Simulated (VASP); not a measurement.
# TaTeSe in VASP: notebook, part 2 of 2

VASP 6.6.1.

## Step 3: Single point, PBE+D3(BJ) (strain along x -0.020, atoms relaxed)

INCAR

```
  ALGO = Fast
  DIPOL = 0.5 0.5 0.500
  EDIFF = 1E-7
  ENCUT = 520
  GGA = PE
  IDIPOL = 3
  ISIF = 2
  ISMEAR = 0
  IVDW = 12
  LASPH = True
  LCHARG = False
  LDIPOL = True
  LREAL = False
  LWAVE = False
  NBANDS = 18
  NELM = 100
  PREC = Accurate
  SIGMA = 0.1
```

KPOINTS

```
k-points
0
Gamma
  15 15 1
```

POSCAR

```
TaTeSe
1.0
    3.4781820473      0.0000000000      0.0000000000
   -1.7390910237      3.0736673591      0.0000000000
    0.0000000000      0.0000000000     32.0000000000
Ta Se Te
1 1 1
Direct
    0.0001758826      0.0003517653      0.5031162543
    0.3311167369      0.6622334738      0.5537067603
    0.6687073805      0.3374147610      0.4431769855
```

Potentials or basis: VASP PAW PBE potentials, release 64 (Ta_pv, Se, Te).

Started as:

```
$ cat potpaw_PBE.64/Ta_pv/POTCAR potpaw_PBE.64/Se/POTCAR potpaw_PBE.64/Te/POTCAR > POTCAR
$ mpirun -np 1 vasp_std > vasp.out
```

OUTCAR:

```text
EDIFF = 1E-7
   ENCUT = 520
   GGA = PE
   ISIF = 2
   ISMEAR = 0
   IVDW = 12
   LASPH = True
   LREAL = False
   NELM = 100
   PREC = Accurate
 IVDW          = 12

 ion  position               nearest neighbor table
   1  0.000  0.000  0.503-   2 2.59   2 2.59   2 2.60   3 2.79   3 2.79   3 2.80
   2  0.331  0.662  0.554-   1 2.59   1 2.59   1 2.60
   3  0.669  0.337  0.443-   1 2.79   1 2.79   1 2.80

  LATTYP: Found a base centered orthorhombic cell.
 ALAT       =     3.4781820473
 B/A-ratio  =     1.7673987832
 C/A-ratio  =     9.2002084896

  Lattice vectors:

 A1 = (   1.7390910237,  -3.0736673591,   0.0000000000)
 A2 = (   1.7390910236,   3.0736673591,   0.0000000000)
 A3 = (   0.0000000000,   0.0000000000,  32.0000000000)

Analysis of symmetry for initial positions (statically):
=====================================================================
 Subroutine PRICEL returns:
 Original cell was already a primitive cell.

 Routine SETGRP: Setting up the symmetry group for a
 base centered orthorhombic supercell.

 Subroutine GETGRP returns: Found  2 space group operations
 (whereof  2 operations were pure point group operations)
 out of a pool of  8 trial point group operations.

The static configuration has the point symmetry C_1h.

Analysis of symmetry for dynamics (positions and initial velocities):
=====================================================================
 Subroutine PRICEL returns:
 Original cell was already a primitive cell.

 Routine SETGRP: Setting up the symmetry group for a
 base centered orthorhombic supercell.

 Subroutine GETGRP returns: Found  2 space group operations
 (whereof  2 operations were pure point group operations)
 out of a pool of  8 trial point group operations.

The dynamic configuration has the point symmetry C_1h.

 Subroutine INISYM returns: Found  2 space group operations
 (whereof  2 operations are pure point group operations),
 and found     1 'primitive' translations

----------------------------------------------------------------------------------------

                                     Primitive cell

  volume of cell :     342.1048

  direct lattice vectors                    reciprocal lattice vectors
     3.478182047  0.000000000  0.000000000     0.287506515  0.162672125  0.000000000
    -1.739091024  3.073667359  0.000000000     0.000000000  0.325344249  0.000000000
     0.000000000  0.000000000 32.000000000     0.000000000  0.000000000  0.031250000

  length of vectors
     3.478182047  3.531553288 32.000000000     0.330336520  0.325344249  0.031250000

  position of ions in fractional coordinates (direct lattice)
     0.000175883  0.000351765  0.503116254
     0.331116737  0.662233474  0.553706760
     0.668707381  0.337414761  0.443176986

  ion indices of the primitive-cell ions
   primitive index   ion index
                 1           1
                 2           2
                 3           3

----------------------------------------------------------------------------------------

 KPOINTS: k-points

Automatic generation of k-mesh.
[... 26 lines left out ...]
  0.200000  0.000000  0.000000      4.000000
  0.266667 -0.000000  0.000000      4.000000
  0.333333  0.000000  0.000000      4.000000
[... 16 lines left out ...]
  0.000000  0.133333  0.000000      2.000000
  0.066667  0.133333  0.000000      4.000000
 [... further k-points ...]
   k-points           NKPTS =     64   k-points in BZ     NKDIM =     64   number of bands    NBANDS=     18
   number of dos      NEDOS =    301   number of ions     NIONS =      3
   total plane-waves  NPLWV = 188160
   dimension x,y,z NGX =    28 NGY =   28 NGZ =  240
   dimension x,y,z NGXF=    56 NGYF=   56 NGZF=  480
   ions per type =               1   1   1
   NGX,Y,Z   is equivalent  to a cutoff of  13.38, 13.18, 12.47 a.u.
   NGXF,Y,Z  is equivalent  to a cutoff of  26.77, 26.36, 24.94 a.u.
 SYSTEM =  unknown system
   PREC   = accura    normal or accurate (medium, high low for compatibility)
   ISTART =      0    job   : 0-new  1-cont  2-samecut
   ICHARG =      2    charge: 1-file 2-atom 10-const
   ISPIN  =      1    spin polarized calculation?
   LNONCOLLINEAR =      F non collinear calculations
   LSORBIT =      F    spin-orbit coupling
   LASPH  =      T    aspherical Exc in radial PAW
   ENCUT  =  520.0 eV  38.22 Ry    6.18 a.u.   6.47  6.57 59.50*2*pi/ulx,y,z
   NELM   =    100;   NELMIN=  2; NELMDL= -5     # of ELM steps
   EDIFF  = 0.1E-06   stopping-criterion for ELM
   LREAL  =      F    real-space projection
   EDIFFG = 0.1E-05   stopping-criterion for IOM
   NSW    =      0    number of steps for IOM
   IBRION =     -1    ionic relax: 0-MD 1-quasi-New 2-CG
   NFREE  =      0    steps in history (QN), initial steepest desc. (CG)
   ISIF   =      2    stress and relaxation
   ISYM   =      2    0-nonsym 1-usesym 2-fastsym
   POTIM  = 0.5000    time-step for ionic-motion
   TEBEG  =    0.0;   TEEND  =   0.0 temperature during run
   PSTRESS=    0.0 pullay stress
   NELECT =      23.0000    total number of electrons
   NUPDOWN=      -1.0000    fix difference up-down
   EMIN   =  10.00;   EMAX   =-10.00  energy-range for DOS
   EFERMI =   0.00;   METHOD = LEGACY
   ISMEAR =     0;   SIGMA  =   0.10  broadening in eV -4-tet -1-fermi 0-gaus
   EFERMI_NEDOS =   21; number of points for ismear=-14 and -15
   IALGO  =     68    algorithm
   IMIX   =      4    mixing-type and parameters
     AMIX     =   0.40;   BMIX     =  1.00
     AMIX_MAG =   1.60;   BMIX_MAG =  1.00
  volume/ion in A,a.u.               =     114.03       769.55
  Fermi-wavevector in a.u.,A,eV,Ry     =   0.665678  1.257950  6.029117  0.443128
  Thomas-Fermi vector in A             =   1.739747
   LORBIT       =      0    0 simple, 1 ext, 2 COOP (PROOUT), +10 PAW based schemes
   GGA     = PE    functional components
   LHFCALC =     F    Hartree Fock is set to
   AEXX    =    0.0000 exact exchange contribution
   IVDW    =    12    specifies the selected vdW correction
   LEPSILON=     F    determine dielectric tensor
   LRPA    =     F    only Hartree local field effects (RPA)
 non-spin polarized calculation
 RMM-DIIS sequential band-by-band and
 Gauss-broadening in eV      SIGMA  =   0.10
  energy-cutoff  :      520.00
  volume of cell :      342.10
 maximum number of plane-waves:      9323
 NGX is ok and might be reduce to    28
   NGX = 13   NGY = 13   NGZ =119

 number of electron      23.0000001 magnetization

 dipolmoment           0.000000      0.000000      0.030309 electrons x Angstroem

 Free energy of the ion-electron system (eV)
  ---------------------------------------------------
  ext. energy  EPLUGINS =         0.00000000
  ---------------------------------------------------
  free energy    TOTEN  =       -20.02367736 eV

  energy without entropy =      -20.00792609  energy(sigma->0) =      -20.01580173

 E-fermi :  -2.2369     XC(G=0):  -2.5224

 val. band max:       -2.2518337301   @ k =   0.0000   0.0667   0.0000
 cond. band min:      -2.2336270490   @ k =   0.3333   0.1333   0.0000
 fundamental gap:      0.0182066810
 Fermi energy:        -2.2369491466

 k-point     1 :       0.0000    0.0000    0.0000
  band No.  band energies     occupation
      1     -37.3374      2.00000
      2     -37.3155      2.00000
      3     -37.2949      2.00000
      4     -16.4125      2.00000
      5     -14.8828      2.00000
      6      -8.1621      2.00000
[... 481 lines left out ...]
      5     -14.6006      2.00000
      6      -7.6553      2.00000
[... 10 lines left out ...]
     17       1.8795      0.00000
     18       2.6260      0.00000

 [... further k-points ...]

------------------------ aborting loop because EDIFF is reached ----------------------------------------

 vacuum level on the upper side and lower side of the slab       (xc-potential included)         0.246        -0.259

 Edisp (eV)   -1.03974

 E8    (eV) :    -0.5137

  FORCE on cell =-STRESS in cart. coord.  units (eV):
  Direction    XX          YY          ZZ          XY          YZ          ZX
  --------------------------------------------------------------------------------------
  -------------------------------------------------------------------------------------
  Total       0.88049     0.20635     0.06949    -0.00000    -0.00055     0.00000
  in kB       4.12358     0.96638     0.32546    -0.00000    -0.00258     0.00000
  external pressure =        1.81 kB  Pullay stress =        0.00 kB

 VOLUME and BASIS-vectors are now :
 -----------------------------------------------------------------------------
  energy-cutoff  :      520.00
  volume of cell :      342.10
      direct lattice vectors                 reciprocal lattice vectors
     3.478182047  0.000000000  0.000000000     0.287506515  0.162672125  0.000000000
    -1.739091024  3.073667359  0.000000000     0.000000000  0.325344249  0.000000000
     0.000000000  0.000000000 32.000000000     0.000000000  0.000000000  0.031250000

 POSITION                                       TOTAL-FORCE (eV/Angst)
 -----------------------------------------------------------------------------------
     -0.00000      0.00108     16.09972        -0.000000      0.000344     -0.007532
     -0.00000      2.03549     17.71862         0.000000     -0.000378      0.026312
      1.73909      1.03710     14.18166        -0.000000      0.000034     -0.018781
 -----------------------------------------------------------------------------------
    total drift:                                0.000000     -0.000068     -0.000244

  FREE ENERGIE OF THE ION-ELECTRON SYSTEM (eV)
  ---------------------------------------------------
  free  energy   TOTEN  =       -21.0634129469 eV

  energy  without entropy=      -21.0476616727  energy(sigma->0) =      -21.05553731

 vacuum level on the upper side and lower side of the slab         2.447         1.934
```

OSZICAR:

```text
N       E                     dE             d eps       ncg     rms          rms(c)
DAV:   1     0.127084369546E+03    0.12708E+03   -0.93195E+03  2872   0.882E+02
DAV:   2    -0.739995936869E+01   -0.13448E+03   -0.13141E+03  3194   0.171E+02
DAV:   3    -0.207072879117E+02   -0.13307E+02   -0.13183E+02  3404   0.531E+01
[... 18 lines left out ...]
RMM:  22    -0.200236753059E+02   -0.10866E-05   -0.57452E-08  2011   0.712E-04    0.258E-04
RMM:  23    -0.200236765002E+02   -0.11943E-05   -0.23476E-08  1544   0.537E-04    0.201E-04
RMM:  24    -0.200236768037E+02   -0.30351E-06   -0.92965E-09  1345   0.430E-04    0.132E-04
RMM:  25    -0.200236772780E+02   -0.47427E-06   -0.12427E-08  1462   0.478E-04    0.196E-04
RMM:  26    -0.200236773631E+02   -0.85070E-07   -0.20626E-09  1039   0.363E-04
   1 F= -.21063413E+02 E0= -.21055537E+02  d E =-.157513E-01
```

Run time: 9.2 min. Hardware: 1 thread of Intel Xeon 6975P-C (Granite Rapids), shared host; peak memory 0.8 GiB.

Results:

```
Free energy                : -21.0634 eV
Largest force              : 0.026 eV/Å
Band gap on the k mesh     : none (metal or under the smearing width)
Dispersion energy per atom : -0.347 eV
```

Forces in eV/Å, atoms in the order of the input:
```
Ta   0.000  0.000 -0.008
Se   0.000  0.000  0.026
Te   0.000  0.000 -0.019
```

Levels at points of the mesh, in eV from the Fermi level:
```
           k point  band 9  band 10  band 11  band 12  band 13  band 14
(0.00, 0.00, 0.00)   -2.57    -0.05     0.18     0.37     0.73     0.91
```

The run has no spin-orbit coupling, so splittings on Ta, Te are missing.
